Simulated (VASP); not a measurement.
All values below come from LDA (Ceperley-Alder, Perdew-Zunger), VASP's LDA PAW potentials (set 64) (plane waves; VASP).

Input for VASP

File KPOINTS:
```
k-points along high-symmetry lines
15
Line-mode
Reciprocal
  0.000000   0.000000   0.000000 ! GAMMA
  0.000000   0.500000   0.000000 ! X

  0.000000   0.500000   0.000000 ! X
  0.500000   0.500000   0.000000 ! M

  0.500000   0.500000   0.000000 ! M
  0.000000   0.000000   0.000000 ! GAMMA

  0.000000   0.000000   0.000000 ! GAMMA
  0.500000   0.500000   0.500000 ! R

  0.500000   0.500000   0.500000 ! R
  0.000000   0.500000   0.000000 ! X

  0.500000   0.500000   0.500000 ! R
  0.500000   0.500000   0.000000 ! M
```

### POSCAR
```
FeCo
1.0
  2.7584508866   0.0000000000   0.0000000000
  0.0000000000   2.7584508866   0.0000000000
  0.0000000000   0.0000000000   2.7584508866
Fe Co
1 1
direct
  0.0000000000   0.0000000000   0.0000000000
  0.5000000000   0.5000000000   0.5000000000
```

INCAR:
```
LREAL  =  .FALSE.   ! projection in real space or not
NELM  =  100
PREC  =  Accurate
EDIFF  =  1E-7
SIGMA  =  0.05
ISPIN  =  2   ! spin-polarised
LORBIT  =  11   ! lm-projected
LMAXMIX  =  4
LCHARG  =  .FALSE.
LASPH  =  .TRUE.   ! aspherical one-centre terms
ALGO  =  Normal   ! blocked Davidson
SYSTEM  =  FeCo
ICHARG  =  11   ! fixed density
ENCUT  =  400   ! plane-wave cut-off (eV)
ISMEAR  =  0
LWAVE  =  .FALSE.
```

POTCAR, in this order: Fe Co (LDA.64 set). Program: vasp_std. Read from the step before: CHGCAR. The INCAR's line for the spin-polarised start is left out here.

What VASP printed:

### OUTCAR
```
 ion  position               nearest neighbor table
   1  0.000  0.000  0.000-   2 2.39   2 2.39   2 2.39   2 2.39   2 2.39   2 2.39   2 2.39   2 2.39
  LATTYP: Found a simple cubic cell.
 ALAT       =     2.7584508866
 Subroutine PRICEL returns:
 Original cell was already a primitive cell.
 Subroutine GETGRP returns: Found 48 space group operations
The static configuration has the point symmetry O_h .
The dynamic configuration has the point symmetry O_h .
The overall configuration has the point symmetry O_h .
 Subroutine INISYM returns: Found 48 space group operations
   k-points           NKPTS =     90   k-points in BZ     NKDIM =     90   number of bands    NBANDS=     14
   number of dos      NEDOS =    301   number of ions     NIONS =      2
   total plane-waves  NPLWV =   5832
   dimension x,y,z NGX =    18 NGY =   18 NGZ =   18
   dimension x,y,z NGXF=    36 NGYF=   36 NGZF=   36
   ions per type =               1   1
   PREC   = accura    normal or accurate (medium, high low for compatibility)
   ISTART =      0    job   : 0-new  1-cont  2-samecut
   ICHARG =     11    charge: 1-file 2-atom 10-const
   ISPIN  =      2    spin polarized calculation?
   LNONCOLLINEAR =      F non collinear calculations
   LSORBIT =      F    spin-orbit coupling
   INIWAV =      1    electr: 0-lowe 1-rand  2-diag
   ENCUT  =  400.0 eV  29.40 Ry    5.42 a.u.   4.50  4.50  4.50*2*pi/ulx,y,z
...
```

### OSZICAR
```
       N       E                     dE             d eps       ncg     rms          rms(c)
DAV:   1     0.701777410569E+02    0.70178E+02   -0.69185E+03  5360   0.137E+03
DAV:   2    -0.150892211389E+02   -0.85267E+02   -0.79483E+02  5040   0.250E+02
DAV:   3    -0.169916081471E+02   -0.19024E+01   -0.18570E+01  5934   0.525E+01
DAV:   4    -0.170178518422E+02   -0.26244E-01   -0.26237E-01  6938   0.480E+00
DAV:   5    -0.170182145611E+02   -0.36272E-03   -0.36272E-03  5948   0.496E-01
DAV:   6    -0.170182340060E+02   -0.19445E-04   -0.19444E-04  7294   0.723E-02
DAV:   7    -0.170182341467E+02   -0.14071E-06   -0.14082E-06  5418   0.758E-03
DAV:   8    -0.170182341495E+02   -0.27683E-08   -0.24453E-08  3994   0.115E-03
   1 F= -.17018234E+02 E0= -.17016694E+02  d E =-.307986E-02  mag=     4.2584
```

File OUTCAR:
```



 magnetization (x)

# of ion       s       p       d       tot
------------------------------------------
    1       -0.013   0.008   2.462   2.458
    2        0.007  -0.016   1.788   1.779
--------------------------------------------------
tot         -0.006  -0.008   4.251   4.237
```
(Selected blocks of OUTCAR.)

OUTCAR:
```
 val. band max:        8.8205893035   @ k =   0.4643   0.5000   0.0000

 cond. band min:       8.8323032288   @ k =   0.4286   0.5000   0.0000



 spin component 1

 k-point     1 :       0.0000    0.0000    0.0000
  band No.  band energies     occupation
      1      -0.6167      1.00000
      2       3.2346      1.00000
      3       3.2346      1.00000
      4       5.8462      1.00000
      5       5.8462      1.00000
      6       5.8462      1.00000
      7       7.2740      1.00000
      8       7.2740      1.00000
      9       8.4252      1.00000
     10       8.4252      1.00000
     11       8.4252      1.00000
     12      18.6484      0.00000
     13      18.6484      0.00000
     14      18.6484      0.00000

 k-point     2 :       0.0000    0.0357    0.0000
  band No.  band energies     occupation
      1      -0.5888      1.00000
      2       3.2467      1.00000
      3       3.2472      1.00000
      4       5.8460      1.00000
      5       5.8460      1.00000
      6       5.8539      1.00000
      7       7.2612      1.00000
      8       7.2793      1.00000
      9       8.4007      1.00000
     10       8.4007      1.00000
     11       8.4168      1.00000
     12      18.4366      0.00000
     13      18.7021      0.00000
     14      18.7021      0.00000

 k-point     3 :       0.0000    0.0714    0.0000
  band No.  band energies     occupation
      1      -0.5051      1.00000
      2       3.2830      1.00000
      3       3.2843      1.00000
      4       5.8454      1.00000
      5       5.8454      1.00000
      6       5.8769      1.00000
      7       7.2232      1.00000
      8       7.2943      1.00000
      9       8.3292      1.00000
     10       8.3292      1.00000
     11       8.3917      1.00000
     12      17.8734      0.00000
     13      18.8613      0.00000
     14      18.8613      0.00000

 k-point     4 :       0.0000    0.1071    0.0000
...
```

The density is held fixed in this step, so its total energy and stress have no physical meaning. The occupations and moments are summed over the k-points of the band path, not over a regular mesh, so the moments are only rough. FeCo is a metal here: the printed "val. band max" and "cond. band min" are just the levels on either side of the Fermi level at the sampled points, not the edges of a gap. The run has a spin-polarised start.

The structure comes from a computed database's FeCo entry (Pm-3m); how it stands against other phases isn't given here. It was relaxed first, which changed the volume by -8 %.
